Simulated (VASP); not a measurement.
Given:

```
AlN
1.0
    0.00000     2.03452     2.03452
    2.03452     0.00000     2.03452
    2.03452     2.03452     0.00000
Al N
1 1
Direct
  0.50000   0.50000   0.50000
  0.00000   0.00000   0.00000
```

Calculation: PBE GGA, VASP's PBE PAW potentials (set 64) (plane waves; VASP). Run with 500 eV cut-off, 10×10×10 Γ-centred mesh, Gaussian smearing of 0.050 eV, potentials Al N.

### Question
Predict the energy per atom (σ→0).

### Answer

| Quantity | Result |
|---|---|
| energy per atom (σ→0) | -701.7 kJ/mol of atoms |

The structure comes from a computed database's AlN entry (Fm-3m); how it stands against other phases isn't given here. The cell was not relaxed at this level.
